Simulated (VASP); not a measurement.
# Sr3V2O8 with rev-vdW-DF2 + U: from relaxation to properties, part 5 of 6

Aim: relax Sr3V2O8 with rev-vdW-DF2 + U, compute its properties on that cell and hold them against experiment. Left out of this account: 2 further runs (self-consistent run: a volume scan without its fit). The start is a cell from a database of measured crystal structures.

VASP 6.6.1; rev-vdW-DF2, DFT+U (V d 3 eV), spin-polarised from a ferromagnetic start; plane waves and PAW (Sr_sv, V_sv, O).

So far, gap on the k-mesh (eV): step 2 (full relaxation (rev-vdW-DF2 + U)) 3.75. The relaxed cell has a = 5.631, c = 20.206 Å (conventional setting).

## 5. Total and projected DOS (rev-vdW-DF2 + U)

A density of states needs more k-points than a total energy; ISMEAR = -5 takes tetrahedra, and LORBIT projects the states on the PAW spheres. The mesh is finer than in the run before.

INCAR reads:

```
SYSTEM = Sr3V2O8
PREC = Accurate
ENCUT = 520
EDIFF = 1E-06
NELM = 100
ISMEAR = -5
SIGMA = 0.05
LREAL = .FALSE.
ALGO = Normal
GGA = MK
AGGAC = 0
LUSE_VDW = .TRUE.
PARAM1 = 0.1234
PARAM2 = 0.711357
ZAB_VDW = -1.8867
LASPH = .TRUE.
NBANDS = 91
ISPIN = 2
MAGMOM = 0 0 0 2 2 0 0 0 0 0 0 0 0
LDAU = .TRUE.
LDAUTYPE = 2
LDAUL = -1 2 -1
LDAUU = 0 3 0
LDAUJ = 0 0 0
LDAUPRINT = 1
LMAXMIX = 4
LORBIT = 11
LWAVE = .FALSE.
LCHARG = .FALSE.
KPAR = 8
NEDOS = 2001
```

POSCAR reads:

```
Sr3V2O8
1.0
    2.8153953510      4.8764077914      0.0000000000
   -2.8153953510      4.8764077914      0.0000000000
    0.0000000000     -3.2509385276      6.7352845744
Sr V O
3 2 8
Direct
    0.0000000000      0.0000000000      0.0000000000
    0.7982961710      0.7982961710      0.3948885130
    0.2017038290      0.2017038290      0.6051114870
    0.5940169431      0.5940169431      0.7820508292
    0.4059830569      0.4059830569      0.2179491708
    0.6789399833      0.6789399833      0.0368199500
    0.3210600167      0.3210600167      0.9631800500
    0.7321899012      0.2303519877      0.6947317901
    0.7321899012      0.7321899012      0.6947317901
    0.2303519877      0.7321899012      0.6947317901
    0.2678100988      0.7696480123      0.3052682099
    0.7696480123      0.2678100988      0.3052682099
    0.2678100988      0.2678100988      0.3052682099
```

KPOINTS reads:

```
Automatic mesh
0
Gamma
6 6 6
0 0 0
```

PAW data sets: Sr_sv, V_sv and O (PBE family, release 64).

Started as:

```console
$ mpirun -np 8 vasp_std
```

The log of the run:

```text
[... set-up lines as in an earlier step ...]
 entering main loop
       N       E                     dE             d eps       ncg     rms          rms(c)
DAV:   1     0.991404294324E+03    0.99140E+03   -0.54545E+04 11680   0.115E+03
DAV:   2    -0.246126522729E+02   -0.10160E+04   -0.96216E+03 12512   0.342E+02
DAV:   3    -0.979220606032E+02   -0.73309E+02   -0.72256E+02 14568   0.975E+01
DAV:   4    -0.998036545872E+02   -0.18816E+01   -0.18641E+01 17136   0.130E+01
DAV:   5    -0.998471181842E+02   -0.43464E-01   -0.43454E-01 14520   0.183E+00    0.748E+01
DAV:   6    -0.831753588817E+02    0.16672E+02   -0.88026E+01 14114   0.609E+01    0.432E+01
DAV:   7    -0.784521236668E+02    0.47232E+01   -0.76623E+01 13138   0.610E+01    0.400E+01
DAV:   8    -0.736686025100E+02    0.47835E+01   -0.87331E+00 13012   0.136E+01    0.177E+01
DAV:   9    -0.722449777593E+02    0.14236E+01   -0.16430E+00 14376   0.106E+01    0.491E+00
DAV:  10    -0.722406053366E+02    0.43724E-02   -0.42902E-01 12762   0.286E+00    0.203E+00
DAV:  11    -0.722283890134E+02    0.12216E-01   -0.51123E-02 13368   0.813E-01    0.673E-01
DAV:  12    -0.722291199992E+02   -0.73099E-03   -0.39925E-03 13991   0.381E-01    0.315E-01
DAV:  13    -0.722298160016E+02   -0.69600E-03   -0.16248E-03 13504   0.177E-01    0.180E-01
DAV:  14    -0.722299206915E+02   -0.10469E-03   -0.11907E-04 14594   0.401E-02    0.909E-02
DAV:  15    -0.722299265962E+02   -0.59047E-05   -0.27213E-05 13800   0.321E-02    0.376E-02
DAV:  16    -0.722299294012E+02   -0.28049E-05   -0.28347E-05 12856   0.197E-02    0.155E-02
DAV:  17    -0.722299280747E+02    0.13265E-05   -0.41408E-06 12437   0.111E-02    0.955E-03
DAV:  18    -0.722299275456E+02    0.52904E-06   -0.37664E-07  7257   0.426E-03
   1 F= -.72229928E+02 E0= -.72229928E+02  d E =0.000000E+00  mag=    -0.0001
```

It took 7.6 min on 8 MPI ranks of Intel Xeon Platinum 8488C (Sapphire Rapids), shared host; peak memory 11 GiB; 53 min of CPU time.

From OUTCAR (step 5):

```text
   k-points           NKPTS =     32   k-points in BZ     NKDIM =     32   number of bands    NBANDS=     91

   NELECT =     104.0000    total number of electrons

atom =   4  type =  2  l = 2

 onsite density matrix

spin component  1

  0.3278 -0.0000 -0.0000  0.0761 -0.0000
 -0.0000  0.2905  0.0000  0.0000  0.0761
 -0.0000  0.0000  0.3858  0.0000  0.0000
  0.0761  0.0000  0.0000  0.2905  0.0000
 -0.0000  0.0761  0.0000  0.0000  0.3278

spin component  2

 occupancies and eigenvectors

  o =  0.2308  v =  0.0000  0.0000  0.0000  0.0000  0.0000  0.6173  0.0000  0.0000 -0.7867  0.0000      0.0000  0.0000  0.0000  0.0000  0.0000  0.0000  0.0000  0.0000  0.0000  0.0000
  o =  0.2308  v =  0.0000  0.0000  0.0000  0.0000  0.0000  0.0000 -0.7867 -0.0000  0.0000  0.6173      0.0000  0.0000  0.0000  0.0000  0.0000  0.0000  0.0000  0.0000  0.0000  0.0000
  o =  0.2308  v =  0.6173  0.0000  0.0000 -0.7867  0.0000  0.0000  0.0000  0.0000  0.0000  0.0000      0.0000  0.0000  0.0000  0.0000  0.0000  0.0000  0.0000  0.0000  0.0000  0.0000
  o =  0.2308  v =  0.0000 -0.7867 -0.0000  0.0000  0.6173  0.0000  0.0000  0.0000  0.0000  0.0000      0.0000  0.0000  0.0000  0.0000  0.0000  0.0000  0.0000  0.0000  0.0000  0.0000
  o =  0.3858  v =  0.0000  0.0000  0.0000  0.0000  0.0000  0.0000  0.0000 -1.0000  0.0000  0.0000      0.0000  0.0000  0.0000  0.0000  0.0000  0.0000  0.0000  0.0000  0.0000  0.0000
  o =  0.3858  v =  0.0000  0.0000 -1.0000  0.0000  0.0000  0.0000  0.0000  0.0000  0.0000  0.0000      0.0000  0.0000  0.0000  0.0000  0.0000  0.0000  0.0000  0.0000  0.0000  0.0000
  o =  0.3874  v =  0.0000  0.0000  0.0000  0.0000  0.0000 -0.7867  0.0000  0.0000 -0.6173  0.0000      0.0000  0.0000  0.0000  0.0000  0.0000  0.0000  0.0000  0.0000  0.0000  0.0000
  o =  0.3874  v =  0.0000  0.0000  0.0000  0.0000  0.0000  0.0000 -0.6173 -0.0000  0.0000 -0.7867      0.0000  0.0000  0.0000  0.0000  0.0000  0.0000  0.0000  0.0000  0.0000  0.0000
  o =  0.3874  v = -0.7867  0.0000  0.0000 -0.6173  0.0000  0.0000  0.0000  0.0000  0.0000  0.0000      0.0000  0.0000  0.0000  0.0000  0.0000  0.0000  0.0000  0.0000  0.0000  0.0000
  o =  0.3874  v =  0.0000 -0.6173 -0.0000  0.0000 -0.7867  0.0000  0.0000  0.0000  0.0000  0.0000      0.0000  0.0000  0.0000  0.0000  0.0000  0.0000  0.0000  0.0000  0.0000  0.0000

atom =   5  type =  2  l = 2

 onsite density matrix

spin component  1

spin component  2

 occupancies and eigenvectors

  o =  0.2308  v =  0.0000  0.0000  0.0000  0.0000  0.0000  0.6173  0.0000  0.0000 -0.7867  0.0000      0.0000  0.0000  0.0000  0.0000  0.0000  0.0000  0.0000  0.0000  0.0000  0.0000
  o =  0.2308  v =  0.0000  0.0000  0.0000  0.0000  0.0000  0.0000 -0.7867 -0.0000  0.0000  0.6173      0.0000  0.0000  0.0000  0.0000  0.0000  0.0000  0.0000  0.0000  0.0000  0.0000
  o =  0.2308  v =  0.6173  0.0000  0.0000 -0.7867 -0.0000  0.0000  0.0000  0.0000  0.0000  0.0000      0.0000  0.0000  0.0000  0.0000  0.0000  0.0000  0.0000  0.0000  0.0000  0.0000
  o =  0.2308  v =  0.0000 -0.7867 -0.0000 -0.0000  0.6173  0.0000  0.0000  0.0000  0.0000  0.0000      0.0000  0.0000  0.0000  0.0000  0.0000  0.0000  0.0000  0.0000  0.0000  0.0000
  o =  0.3858  v =  0.0000  0.0000  0.0000  0.0000  0.0000  0.0000 -0.0000  1.0000  0.0000 -0.0000      0.0000  0.0000  0.0000  0.0000  0.0000  0.0000  0.0000  0.0000  0.0000  0.0000
  o =  0.3858  v = -0.0000 -0.0000  1.0000 -0.0000 -0.0000  0.0000  0.0000  0.0000  0.0000  0.0000      0.0000  0.0000  0.0000  0.0000  0.0000  0.0000  0.0000  0.0000  0.0000  0.0000
  o =  0.3874  v =  0.0000  0.0000  0.0000  0.0000  0.0000 -0.7867  0.0000  0.0000 -0.6173  0.0000      0.0000  0.0000  0.0000  0.0000  0.0000  0.0000  0.0000  0.0000  0.0000  0.0000
  o =  0.3874  v =  0.0000  0.0000  0.0000  0.0000  0.0000  0.0000 -0.6173 -0.0000  0.0000 -0.7867      0.0000  0.0000  0.0000  0.0000  0.0000  0.0000  0.0000  0.0000  0.0000  0.0000
  o =  0.3874  v =  0.7867 -0.0000 -0.0000  0.6173 -0.0000  0.0000  0.0000  0.0000  0.0000  0.0000      0.0000  0.0000  0.0000  0.0000  0.0000  0.0000  0.0000  0.0000  0.0000  0.0000
  o =  0.3874  v = -0.0000 -0.6173 -0.0000 -0.0000 -0.7867  0.0000  0.0000  0.0000  0.0000  0.0000      0.0000  0.0000  0.0000  0.0000  0.0000  0.0000  0.0000  0.0000  0.0000  0.0000

 E-fermi :   1.4993

 spin component 1
 k-point     1 :       0.0000    0.0000    0.0000
  band No.  band energies     occupation
    ...
     48       1.0337      1.00000
     49       1.1580      1.00000
     50       1.1580      1.00000
     51       1.2301      1.00000
     52       1.4898      1.00000
     53       5.4887      0.00000
     54       5.4887      0.00000
     55       5.5252      0.00000
     56       5.5252      0.00000
     57       6.3445      0.00000
    ...

 k-point     2 :       0.1667    0.0000    0.0000
  band No.  band energies     occupation
    ...
     48       1.0743      1.00000
     49       1.0839      1.00000
     50       1.1266      1.00000
     51       1.1886      1.00000
     52       1.3746      1.00000
     53       5.4605      0.00000
     54       5.5126      0.00000
     55       5.5711      0.00000
     56       5.5909      0.00000
     57       6.4621      0.00000
    ...

Total vdW correction in eV:     17.8635050

  Total        0.0132095      0.0132095      0.0292331      0.0000000     -0.0000000      0.0000000
  in kB        0.1144383      0.1144383      0.2532565      0.0000000     -0.0000000      0.0000000
  external PRESSURE =       0.1607111 kB  Pullay stress =       0.0000000 kB

 POSITION                                       TOTAL-FORCE (eV/Angst)
 -----------------------------------------------------------------------------------
      0.00000      0.00000      0.00000        -0.000000     -0.000000      0.000000
      0.00000      6.50188      2.65969        -0.000000     -0.000000     -0.002350
      0.00000      0.00000      4.07560        -0.000000      0.000000      0.002350
      0.00000      3.25094      5.26733        -0.000000     -0.000000     -0.003685
      0.00000      3.25094      1.46795        -0.000000      0.000000      0.003685
      0.00000      6.50188      0.24799        -0.000000      0.000000      0.004435
      0.00000      0.00000      6.48729        -0.000000     -0.000000     -0.004435
      1.41287      2.43522      4.67922         0.006795     -0.003923     -0.003045
      0.00000      4.88238      4.67922        -0.000000      0.007846     -0.003045
     -1.41287      2.43522      4.67922        -0.006795     -0.003923     -0.003045
     -1.41287      4.06666      2.05607        -0.006795      0.003923      0.003045
      1.41287      4.06666      2.05607         0.006795      0.003923      0.003045
      0.00000      1.61949      2.05607        -0.000000     -0.007846      0.003045
 -----------------------------------------------------------------------------------
    total drift:                                0.000000      0.000000     -0.000000

  FREE ENERGIE OF THE ION-ELECTRON SYSTEM (eV)
  ---------------------------------------------------
  free  energy   TOTEN  =       -72.2299275456 eV

  energy  without entropy=      -72.2299275456  energy(sigma->0) =      -72.22992755

Total vdW correction in eV:     17.8635841

[... 8 parts as in an earlier step ...]

[... 12 further parts left out ...]
```

This step gave:

- irreducible k-points: 32
- free energy (TOTEN): -72.2299 eV
- Fermi energy: 1.499 eV
- pressure: 0.01607 GPa
- least direct gap at k: 0.3333, 0, 0.3333
- least direct gap on the k-mesh: 3.909 eV

The density of states has structure finer than the step of the table below, so its rows give means over 1 eV, whole bins alone (the curve runs from -12.0 to 5.08 eV). Peaks (eV: height): total -2.3: 20.3, -1.4: 20.0, -0.5: 24.4, 4.1: 22.6; O p -2.3: 10.2, -1.8: 11.5, -1.4: 12.1, -0.3: 16.6; V d -2.3: 4.75, 4.1: 15.7, 4.9: 8.02; V p -1.8: 0.740, -1.4: 0.933, -1.2: 0.520, -0.9: 0.439; Sr d -1.8: 0.305, -1.2: 0.355, 4.0: 0.293, 4.9: 0.436.

States under -12.0 eV and over 5.1 eV are left out; both spin channels agree and are summed. Density of states against energy, zero at the valence-band top; means over each step; 7 of 9 lines; values in states/eV/cell:

| energy (eV) | total | O p | V d | V p | Sr d | V s | Sr p |
| --- | --- | --- | --- | --- | --- | --- | --- |
| -4 | 0 | 0 | 0 | 0 | 0 | 0 | 0 |
| -3 | 14.0 | 6.69 | 3.14 | 0.0858 | 0.144 | 0.119 | 0.167 |
| -2 | 15.1 | 8.23 | 2.23 | 0.333 | 0.192 | 0.428 | 0.174 |
| -1 | 10.7 | 6.71 | 0.238 | 0.304 | 0.147 | 0.0553 | 0.0876 |
| 0 | 8.24 | 5.76 | 0.0586 | 0.0586 | 0.0539 | 0.0120 | 0.0295 |
| 1 | 0 | 0 | 0 | 0 | 0 | 0 | 0 |
| 2 | 0 | 0 | 0 | 0 | 0 | 0 | 0 |
| 3 | 0 | 0 | 0 | 0 | 0 | 0 | 0 |
| 4 | 8.01 | 1.32 | 5.57 | 0.00811 | 0.105 | 8.7e-4 | 0.0211 |

The gap on this mesh is 3.75 eV. In the top eV of the valence band the largest shares in the PAW spheres are O p 68 %; in the lowest eV of the conduction band, V d 68 % and O p 16 %. The rest lies in smaller channels or between the spheres.

[end of part 5 of 6]

[Lines on the potential files, build, host, timing and source positions are cut from VASP's logs without a mark.]

[Logs are printed without paths, hosts, clocks, repeated set-up lines and the standing remarks that a program may print on its own settings, such as how far it seeks lower states.]

[Hosts, paths, dates, database ids (printed as entryN), source tags and the programs' standing remarks are cut or masked in the printed files.]

[A measured line is paired with the nearest computed mode of its activity, which favours agreement.]

[In band tables of VASP the shares of atoms and orbitals are scaled to a sum of 1 inside the atoms' spheres.]
